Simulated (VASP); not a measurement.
OSZICAR of a VASP run on Ga₈AsSb₇ (ordered alloy cell):

OSZICAR:
```
       N       E                     dE             d eps       ncg     rms          rms(c)
DAV:   1     0.126277562363E+04    0.12628E+04   -0.52351E+04  1438   0.181E+03
DAV:   2     0.162894589994E+03   -0.10999E+04   -0.10687E+04  1536   0.500E+02
DAV:   3    -0.420566194743E+02   -0.20495E+03   -0.19454E+03  1584   0.166E+02
DAV:   4    -0.591337266158E+02   -0.17077E+02   -0.16533E+02  1688   0.479E+01
DAV:   5    -0.600881819994E+02   -0.95446E+00   -0.94860E+00  1912   0.112E+01    0.876E+00
DAV:   6    -0.596983033968E+02    0.38988E+00   -0.98892E-01  1960   0.679E+00    0.508E+00
DAV:   7    -0.596191350803E+02    0.79168E-01   -0.54872E-01  1520   0.288E+00    0.936E-01
DAV:   8    -0.596240123968E+02   -0.48773E-02   -0.98573E-02  1602   0.217E+00    0.194E-01
DAV:   9    -0.596273847301E+02   -0.33723E-02   -0.18775E-02  1648   0.653E-01    0.105E-01
DAV:  10    -0.596280683213E+02   -0.68359E-03   -0.17942E-03  2002   0.198E-01    0.710E-02
DAV:  11    -0.596288359304E+02   -0.76761E-03   -0.12901E-03  1572   0.980E-02    0.223E-02
DAV:  12    -0.596288614105E+02   -0.25480E-04   -0.20026E-04  1680   0.757E-02    0.150E-02
DAV:  13    -0.596288731881E+02   -0.11778E-04   -0.51071E-05  1426   0.269E-02    0.685E-03
DAV:  14    -0.596288762625E+02   -0.30744E-05   -0.41563E-06  1400   0.809E-03    0.375E-03
DAV:  15    -0.596288767575E+02   -0.49501E-06   -0.61453E-07   884   0.292E-03
   1 F= -.59628877E+02 E0= -.59628547E+02  d E =-.596289E+02
       N       E                     dE             d eps       ncg     rms          rms(c)
DAV:   1    -0.596395522439E+02   -0.10676E-01   -0.16777E-01  1792   0.300E+00    0.594E-01
DAV:   2    -0.596317795447E+02    0.77727E-02   -0.24870E-02  1704   0.129E+00    0.273E-01
DAV:   3    -0.596297263480E+02    0.20532E-02   -0.37035E-03  1776   0.405E-01    0.573E-02
DAV:   4    -0.596295369053E+02    0.18944E-03   -0.77584E-04  1596   0.193E-01    0.181E-02
DAV:   5    -0.596295328473E+02    0.40580E-05   -0.61174E-05  1724   0.507E-02    0.781E-03
DAV:   6    -0.596295336325E+02   -0.78525E-06   -0.24885E-05  1780   0.323E-02    0.370E-03
DAV:   7    -0.596295338124E+02   -0.17991E-06   -0.27164E-06  1084   0.994E-03
   2 F= -.59629534E+02 E0= -.59629200E+02  d E =-.657055E-03
```

Task: Which electronic solver shows in the log?

Result: It is blocked Davidson (ALGO = Normal, or the opening steps of other solvers). The INCAR had ALGO = Normal.

Task: Can the final energy be trusted as converged?

Result: The run converged. It stopped with EDIFF = 1E-6, NELM = 100, NSW = 60 and EDIFFG = -0.02 after 2 ionic steps (PBE GGA, plane waves, VASP's PBE PAW potentials (set 64)).
